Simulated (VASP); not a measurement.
Data:

```yaml
crystal:
  lattice:
    - [2.94969, 0.00000, 0.00000]
    - [0.00000, 2.94969, 0.00000]
    - [0.00000, 0.00000, 2.94969]
  atoms:
    - { symbol: Ti, position: [0.00000, 0.00000, 0.00000] }
    - { symbol: Co, position: [0.50000, 0.50000, 0.50000] }
```

Method: r2SCAN meta-GGA, VASP's PBE PAW potentials (set 64) (plane waves; VASP). Settings: 400 eV cut-off, 14×14×14 Γ-centred mesh, tetrahedra with Blöchl corrections, potentials Ti_sv Co.

The job: TiCo (CsCl type), 2 atoms, r2SCAN, static run, 400 eV, 14×14×14 Γ-centred mesh. Roughly how much core time does it take on a busy server core?

About 80 core-seconds (one run on a shared machine, a rough figure). It had 120 irreducible k-points, 14 bands, up to 480 plane waves and 22 electronic steps.

The compound is TiCo in the CsCl type structure. It was relaxed first.
